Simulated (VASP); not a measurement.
Given:

```xyz
8
Lattice="4.5121 0.0000 0.0000 0.0000 4.5121 0.0000 0.0000 0.0000 4.5121" Properties=species:S:1:pos:R:3 pbc="T T T"
Mn     3.8956     2.8725     1.6395
Mn     1.6395     3.8956     2.8725
Mn     0.6165     0.6165     0.6165
Mn     2.8725     1.6395     3.8956
Si     0.6985     1.5576     2.9545
Si     2.9545     0.6985     1.5576
Si     3.8136     3.8136     3.8136
Si     1.5576     2.9545     0.6985
```
Starting moments (μB, in the order of the record's atoms Mn Mn Mn Mn Si Si Si Si): 1.1 1.1 1.1 1.1 0.0 0.0 0.0 0.0.

These are PBE GGA, VASP's PBE PAW potentials (set 64) (plane waves; VASP) values and carry that method's errors. Run with 480 eV cut-off, 10×10×10 Γ-centred mesh, first-order Methfessel-Paxton smearing of 0.10 eV, potentials Mn_pv Si.

The moments were started parallel, and other spin orders were not tried in this run.

Each row applies one change to this cell, which was relaxed at other settings and keeps the small stress of the first row; at a fixed cut-off the stress holds a Pulay part, so it need not integrate to ΔE exactly. Stress is in GPa, positive when the cell is compressed.

```json
[
 {"change": "none", "ΔE (meV/atom)": "0.0", "σxx": "0.64", "σyy": "0.64", "σzz": "0.64", "largest shear component, with its sign (GPa)": "0.00", "largest force (eV/Å)": "0.006", "moment (μB)": "3.99"},
 {"change": "isotropic strain of +0.5 % with the ions relaxed", "ΔE (meV/atom)": "0.7", "σxx": "-2.44", "σyy": "-2.44", "σzz": "-2.44", "largest shear component, with its sign (GPa)": "0.00", "largest force (eV/Å)": "0.001", "moment (μB)": "4.01"},
 {"change": "isotropic strain of -1.0 % with the ions relaxed", "ΔE (meV/atom)": "___", "σxx": "___", "σyy": "___", "σzz": "___", "largest shear component, with its sign (GPa)": "___", "largest force (eV/Å)": "___", "moment (μB)": "___"},
 {"change": "isotropic strain of +1.5 % with the ions relaxed", "ΔE (meV/atom)": "11.8", "σxx": "-7.97", "σyy": "-7.97", "σzz": "-7.97", "largest shear component, with its sign (GPa)": "0.00", "largest force (eV/Å)": "0.004", "moment (μB)": "4.00"},
 {"change": "isotropic strain of -1.5 % with the ions relaxed", "ΔE (meV/atom)": "18.8", "σxx": "10.97", "σyy": "10.97", "σzz": "10.97", "largest shear component, with its sign (GPa)": "0.00", "largest force (eV/Å)": "0.003", "moment (μB)": "3.72"},
 {"change": "isotropic strain of +2.0 % with the ions relaxed", "ΔE (meV/atom)": "21.8", "σxx": "-10.43", "σyy": "-10.43", "σzz": "-10.43", "largest shear component, with its sign (GPa)": "0.00", "largest force (eV/Å)": "0.005", "moment (μB)": "3.99"},
 {"change": "isotropic strain of -2.0 % with the ions relaxed", "ΔE (meV/atom)": "32.4", "σxx": "14.83", "σyy": "14.83", "σzz": "14.83", "largest shear component, with its sign (GPa)": "0.00", "largest force (eV/Å)": "0.001", "moment (μB)": "3.55"},
 {"change": "isotropic strain of +2.5 % with the ions relaxed", "ΔE (meV/atom)": "___", "σxx": "___", "σyy": "___", "σzz": "___", "largest shear component, with its sign (GPa)": "___", "largest force (eV/Å)": "___", "moment (μB)": "___"},
 {"change": "isotropic strain of -2.5 % with the ions relaxed", "ΔE (meV/atom)": "50.0", "σxx": "19.00", "σyy": "19.00", "σzz": "19.00", "largest shear component, with its sign (GPa)": "0.00", "largest force (eV/Å)": "0.003", "moment (μB)": "3.40"},
 {"change": "isotropic strain of +3.0 % with the ions relaxed", "ΔE (meV/atom)": "50.0", "σxx": "-14.84", "σyy": "-14.84", "σzz": "-14.84", "largest shear component, with its sign (GPa)": "0.00", "largest force (eV/Å)": "0.003", "moment (μB)": "3.97"},
 {"change": "isotropic strain of -3.0 % with the ions relaxed", "ΔE (meV/atom)": "71.8", "σxx": "23.49", "σyy": "23.49", "σzz": "23.49", "largest shear component, with its sign (GPa)": "0.00", "largest force (eV/Å)": "0.005", "moment (μB)": "3.26"}
]
```

Some entries are withheld; supply them.

- isotropic strain of +2.5 % with the ions relaxed, ΔE (meV/atom): 34.6
- isotropic strain of +2.5 % with the ions relaxed, σxx: -12.71
- isotropic strain of +2.5 % with the ions relaxed, σyy: -12.71
- isotropic strain of +2.5 % with the ions relaxed, σzz: -12.71
- isotropic strain of +2.5 % with the ions relaxed, largest shear component, with its sign (GPa): 0.00
- isotropic strain of +2.5 % with the ions relaxed, largest force (eV/Å): 0.002
- isotropic strain of +2.5 % with the ions relaxed, moment (μB): 3.98
- isotropic strain of -1.0 % with the ions relaxed, ΔE (meV/atom): 8.9
- isotropic strain of -1.0 % with the ions relaxed, σxx: 7.33
- isotropic strain of -1.0 % with the ions relaxed, σyy: 7.33
- isotropic strain of -1.0 % with the ions relaxed, σzz: 7.33
- isotropic strain of -1.0 % with the ions relaxed, largest shear component, with its sign (GPa): 0.00
- isotropic strain of -1.0 % with the ions relaxed, largest force (eV/Å): 0.002
- isotropic strain of -1.0 % with the ions relaxed, moment (μB): 3.86

Failed runs are left out, and for metals the shear rows, which the mesh's noise covers.

The compound is MnSi in the B20 structure.
